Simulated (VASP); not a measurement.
Here is the system:

```
Hf
1.0
    1.58677    -2.74837     0.00000
    1.58677     2.74837     0.00000
    0.00000     0.00000     5.01975
Hf
2
Direct
  0.33333   0.66667   0.25000
  0.66667   0.33333   0.75000
```

Calculation: optB86b-vdW, VASP's PBE PAW potentials (set 64) (plane waves; VASP). Numerical set-up: 520 eV cut-off, 15×15×8 Γ-centred mesh, tetrahedra with Blöchl corrections, potentials Hf_pv.

Unless said otherwise, spin-orbit coupling is left out, though it shifts the bands of the heavy elements here.

Problem. Tabulate the total density of states (states/eV per cell) against energy (eV; zero at the valence-band maximum or, without a gap, the Fermi level).

Solution. 
| E (eV) | DOS (states/eV) |
|---|---|
| -9.98 | 0.00 |
| -9.43 | 0.00 |
| -8.88 | 0.00 |
| -8.33 | 0.00 |
| -7.78 | 0.00 |
| -7.23 | 0.07 |
| -6.68 | 0.14 |
| -6.02 | 0.22 |
| -5.47 | 0.30 |
| -4.92 | 0.40 |
| -4.37 | 0.56 |
| -3.82 | 1.03 |
| -3.27 | 1.35 |
| -2.72 | 1.72 |
| -2.17 | 1.94 |
| -1.62 | 1.72 |
| -1.07 | 2.92 |
| -0.52 | 1.15 |
| 0.14 | 2.01 |
| 0.69 | 3.29 |
The table stops soon after the Fermi level because only 14 bands were computed, too few for the whole empty part of the d band.
Within 2 eV below the Fermi level the largest weight inside VASP's projection spheres is Hf d, then Hf p.

The compound is Hf in the hcp structure. It was relaxed first.
